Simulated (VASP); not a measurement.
Level of theory: PBE GGA with D3 dispersion (Becke-Johnson damping), VASP's PBE PAW potentials (set 64) (plane waves; VASP 6.6.1).

A VASP calculation is set up with these files.

KPOINTS_OPT:
```
k-points along high-symmetry lines
15
Line-mode
Reciprocal
  0.000000   0.000000   0.000000 ! GAMMA
  0.500000   0.000000   0.000000 ! M

  0.500000   0.000000   0.000000 ! M
  0.333333   0.333333   0.000000 ! K

  0.333333   0.333333   0.000000 ! K
  0.000000   0.000000   0.000000 ! GAMMA
```

### KPOINTS
```
Automatic mesh
0
Gamma
12 12 1
0 0 0
```

INCAR:
```
ALGO = Normal
DIPOL = 0.5 0.5 0.5
EDIFF = 1E-6
EFIELD = -0.1
ENCUT = 400
GGA = PE
IDIPOL = 3
ISIF = 2
ISMEAR = 0
ISYM = 0
IVDW = 12
LASPH = T
LCHARG = F
LDIPOL = T
LMAXMIX = 4
LORBIT = 11
LREAL = F
LVHAR = T
LWAVE = F
NELM = 100
PREC = Accurate
SIGMA = 0.05
SYSTEM = SnS2 monolayer
```

### POSCAR
```
SnS2 monolayer
1
    3.6669254123     0.0000000000     0.0000000000
   -1.8334627062     3.1756508564     0.0000000000
    0.0000000000     0.0000000000    18.7754687444
S Sn
2 1
Direct
  0.6666670000   0.3333330000   0.4210207179
  0.3333330000   0.6666670000   0.5789792821
  0.0000000000   0.0000000000   0.5000000000
```

POTCAR, in this order: S Sn_d (PBE.64 set). Program: vasp_std.

The resulting files:

**OSZICAR**
```
       N       E                     dE             d eps       ncg     rms          rms(c)
DAV:   1     0.174687522601E+03    0.17469E+03   -0.10482E+04  2988   0.107E+03
DAV:   2     0.498385308863E+01   -0.16970E+03   -0.16677E+03  3412   0.255E+02
DAV:   3    -0.132380599761E+02   -0.18222E+02   -0.18191E+02  3078   0.101E+02
DAV:   4    -0.137263009734E+02   -0.48824E+00   -0.48799E+00  3773   0.192E+01
DAV:   5    -0.137373317956E+02   -0.11031E-01   -0.11030E-01  3845   0.263E+00    0.841E+00
DAV:   6    -0.132350940188E+02    0.50224E+00   -0.13043E+00  3938   0.126E+01    0.610E+00
DAV:   7    -0.132199777422E+02    0.15116E-01   -0.48465E-01  3400   0.493E+00    0.100E+00
DAV:   8    -0.132091525367E+02    0.10825E-01   -0.70239E-02  3572   0.283E+00    0.598E-01
DAV:   9    -0.132095206146E+02   -0.36808E-03   -0.48730E-03  3464   0.491E-01    0.151E-01
DAV:  10    -0.132095527060E+02   -0.32091E-04   -0.58901E-04  3951   0.256E-01    0.787E-02
DAV:  11    -0.132096014453E+02   -0.48739E-04   -0.10678E-04  3480   0.733E-02    0.252E-02
DAV:  12    -0.132096241258E+02   -0.22680E-04   -0.12753E-05  4206   0.313E-02    0.195E-02
DAV:  13    -0.132096658750E+02   -0.41749E-04   -0.12550E-05  3328   0.217E-02    0.583E-03
DAV:  14    -0.132096815982E+02   -0.15723E-04   -0.18009E-06  3101   0.788E-03    0.503E-03
DAV:  15    -0.132097083590E+02   -0.26761E-04   -0.27077E-06  2698   0.703E-03    0.403E-03
DAV:  16    -0.132097309182E+02   -0.22559E-04   -0.38246E-06  2844   0.665E-03    0.332E-03
DAV:  17    -0.132097352455E+02   -0.43273E-05   -0.35841E-07  3016   0.336E-03    0.400E-03
DAV:  18    -0.132097425245E+02   -0.72790E-05   -0.24768E-07  2714   0.236E-03    0.195E-03
DAV:  19    -0.132097441180E+02   -0.15935E-05   -0.42035E-08  2481   0.140E-03    0.125E-03
DAV:  20    -0.132097480434E+02   -0.39254E-05   -0.12039E-07  2483   0.125E-03    0.182E-03
DAV:  21    -0.132097493815E+02   -0.13381E-05   -0.34142E-08  2772   0.855E-04    0.383E-04
DAV:  22    -0.132097499679E+02   -0.58645E-06   -0.89326E-09  2341   0.481E-04
   1 F= -.13905867E+02 E0= -.13905867E+02  d E =-.272441E-13
       N       E                     dE             ncg
```

File OUTCAR:
```
------------------------ aborting loop because EDIFF is reached ----------------------------------------
 Edisp (eV)   -0.69612
  FORCE on cell =-STRESS in cart. coord.  units (eV):
  Direction    XX          YY          ZZ          XY          YZ          ZX
  --------------------------------------------------------------------------------------
  Total      -0.09628    -0.09629    -0.03529    -0.00001    -0.00001     0.00002
  in kB      -0.70552    -0.70565    -0.25859    -0.00008    -0.00010     0.00017
  external pressure =       -0.56 kB  Pullay stress =        0.00 kB
  volume of cell :      218.64
      direct lattice vectors                 reciprocal lattice vectors
     3.666925412  0.000000000  0.000000000     0.272708029  0.157448039  0.000000000
    -1.833462706  3.175650856  0.000000000     0.000000000  0.314896078  0.000000000
     0.000000000  0.000000000 18.775468744     0.000000000  0.000000000  0.053260987
  FREE ENERGIE OF THE ION-ELECTRON SYSTEM (eV)
  ---------------------------------------------------
  free  energy   TOTEN  =       -13.9058672401 eV

  energy  without entropy=      -13.9058672401  energy(sigma->0) =      -13.90586724

 total charge

# of ion       s       p       d       tot
------------------------------------------
    1        1.364   2.335   0.000   3.698
    2        1.365   2.331   0.000   3.696
    3        1.018   1.026  10.138  12.183
--------------------------------------------------
tot          3.746   5.692  10.138  19.577
```
(Selected blocks of OUTCAR.)

OUTCAR:
```
 val. band max:       -3.2553655710   @ k =  -0.1667   0.1667   0.0000

 cond. band min:      -1.6781006366   @ k =   0.5000  -0.0000   0.0000


 Fermi energy:        -3.0078066574

 k-point     1 :       0.0000    0.0000    0.0000
  band No.  band energies     occupation
      1     -24.0194      2.00000
      2     -24.0194      2.00000
      3     -23.9782      2.00000
      4     -23.9535      2.00000
      5     -23.9535      2.00000
      6     -16.6489      2.00000
      7     -14.9200      2.00000
      8      -8.1718      2.00000
      9      -4.1147      2.00000
     10      -3.7189      2.00000
     11      -3.7188      2.00000
     12      -3.3417      2.00000
     13      -3.3417      2.00000
     14      -0.8093      0.00000
     15       0.6110      0.00000
     16       2.2200      0.00000
     17       2.2200      0.00000

 k-point     2 :       0.0833   -0.0000    0.0000
  band No.  band energies     occupation
      1     -24.0233      2.00000
      2     -24.0153      2.00000
      3     -23.9752      2.00000
      4     -23.9564      2.00000
      5     -23.9534      2.00000
      6     -16.5729      2.00000
      7     -14.8643      2.00000
      8      -8.1882      2.00000
      9      -4.3016      2.00000
     10      -4.0705      2.00000
     11      -3.9450      2.00000
     12      -3.6365      2.00000
     13      -3.2730      2.00000
     14      -0.5148      0.00000
     15       1.0107      0.00000
     16       2.0653      0.00000
     17       2.3909      0.00000

 k-point     3 :       0.0000    0.0833    0.0000
  band No.  band energies     occupation
      1     -24.0233      2.00000
      2     -24.0153      2.00000
      3     -23.9752      2.00000
      4     -23.9564      2.00000
      5     -23.9534      2.00000
      6     -16.5729      2.00000
      7     -14.8643      2.00000
      8      -8.1882      2.00000
      9      -4.3016      2.00000
     10      -4.0705      2.00000
     11      -3.9450      2.00000
...
```

The cell holds a wide vacuum, so values per volume refer to the whole cell. The sign of EFIELD follows VASP, where electrons move along the field's direction. Unless said otherwise, spin-orbit coupling is left out, though it shifts the bands of the heavy elements here.

The cell is a sheet with vacuum, built from a generated structure.
